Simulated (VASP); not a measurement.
```xyz
15
Lattice="3.5867 0.0000 0.0000 -1.7934 3.1062 0.0000 0.0000 0.0000 29.6203" Properties=species:S:1:pos:R:3 pbc="T T T"
O      0.0000     0.0000     8.2209
O      1.7934     1.0354    11.1495
O      0.0000     2.0708     9.6852
O      0.0000     2.0708    14.0780
O      0.0000     0.0000    12.6137
O      0.0000     0.0000    17.0065
O      1.7934     1.0354    15.5423
O      1.7934     1.0354    19.9351
O      0.0000     2.0708    18.4708
O      0.0000     0.0000    21.3994
Hf     1.7934     1.0354     8.9531
Hf     0.0000     2.0708    11.8816
Hf     0.0000     0.0000    14.8101
Hf     1.7934     1.0354    17.7387
Hf     0.0000     2.0708    20.6672
```

All values below come from PBE GGA, VASP's PBE PAW potentials (set 64) (plane waves; VASP 6.6.1). Numerical set-up: PREC = Normal, EDIFF = 1E-5, 450 eV cut-off, 7×7×1 Γ-centred mesh, Gaussian smearing of 0.050 eV, potentials O Hf_pv.

**Question.** The ions are relaxed. What does this cell relax into?

**Answer.** 
```xyz
15
Lattice="3.5867 0.0000 0.0000 -1.7934 3.1062 0.0000 0.0000 0.0000 29.6203" Properties=species:S:1:pos:R:3 pbc="T T T"
O      3.5867     0.0000     8.1946
O      1.7934     1.0354    11.1280
O      0.0000     2.0708     9.7192
O      0.0000     2.0708    14.0780
O      1.7934     3.1062    12.6028
O      3.5867     0.0000    17.0174
O      1.7934     1.0354    15.5423
O      1.7934     1.0354    19.9011
O      0.0000     2.0708    18.4923
O      3.5867     0.0000    21.4257
Hf     1.7934     1.0354     8.9868
Hf     0.0000     2.0708    11.8689
Hf     3.5867     0.0000    14.8101
Hf     1.7934     1.0354    17.7514
Hf     0.0000     2.0708    20.6335
```

**Question.** How much energy does the relaxation gain?

**Answer.** The energy (σ→0) changes by -5.0 meV/atom, in 9 ionic steps.

The cell is a thin slab with vacuum, built from HfO2 (fluorite, the high-temperature cubic form, which is unstable at 0 K; the monoclinic form is the stable one): (111) face.
